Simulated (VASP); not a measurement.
Calculation: PBE GGA, VASP's PBE PAW potentials (set 64) (plane waves; VASP).

Input for VASP

INCAR:
```
SYSTEM  =  NaF
PREC  =  Accurate; ENCUT  =  400; LREAL  =  .False.
LASPH  =  .True.
EDIFF  =  1E-6; NELM  =  100; ALGO  =  Normal
ISMEAR  =  -1; SIGMA  =  0.05
GGA  =  PE
ISIF  =  2
LWAVE  =  .False.; LCHARG  =  .False.
```

File POSCAR:
```
NaF
3.2382390
  0.0000000000   0.7071068565   0.7071068565
  0.7071068565   0.0000000000   0.7071068565
  0.7071068565   0.7071068565   0.0000000000
Na F
1 1
Cartesian
  0.0000000000   0.0000000000   0.0000000000
  0.7071068565   0.7071068565   0.7071068565
```

### KPOINTS
```
Regular mesh
0
G
  6 6 6
0 0 0
```

POTCAR, in this order: Na_pv F (PBE.64 set). Program: vasp_std.

At this cut-off the stress carries a Pulay error, which pulls relaxed volumes low. Gaps are read on the run's mesh, which can miss a band edge.

Problem. Estimate the energy per atom (σ→0), pressure, band gap (on the k-mesh).

Solution. 
```yaml
energy per atom (σ→0): -4.283 eV/atom
band gap (on the k-mesh): 6.51 eV
pressure: -3.51 GPa
```

**OSZICAR**
```
...
DAV:   6    -0.857788569909E+01    0.83569E+00   -0.33896E+00   438   0.180E+01    0.184E+00
DAV:   7    -0.856554300740E+01    0.12343E-01   -0.25334E-02   352   0.258E+00    0.107E+00
DAV:   8    -0.856437489353E+01    0.11681E-02   -0.25009E-02   352   0.389E+00    0.101E-01
DAV:   9    -0.856513498375E+01   -0.76009E-03   -0.30894E-03   394   0.600E-01    0.575E-02
DAV:  10    -0.856509668068E+01    0.38303E-04   -0.28064E-04   361   0.263E-01    0.877E-03
DAV:  11    -0.856509786249E+01   -0.11818E-05   -0.93125E-06   403   0.576E-02    0.375E-03
DAV:  12    -0.856509830183E+01   -0.43933E-06   -0.86138E-07   355   0.160E-02
   1 F= -.85650983E+01 E0= -.85650983E+01  d E =-.234559E-10
```

The structure comes from a computed database's NaF entry; how it stands against other phases isn't given here. The cell was not relaxed at this level. It is smaller than PBE's equilibrium cell for rock-salt NaF, so a converged PBE pressure would be positive: the negative sign here comes from the Pulay error at this cut-off and doesn't mean that the cell is stretched. The run is one of a series of settings (KPOINTS 6×6×6 Γ-centred mesh against the base run), some of them coarse on purpose.
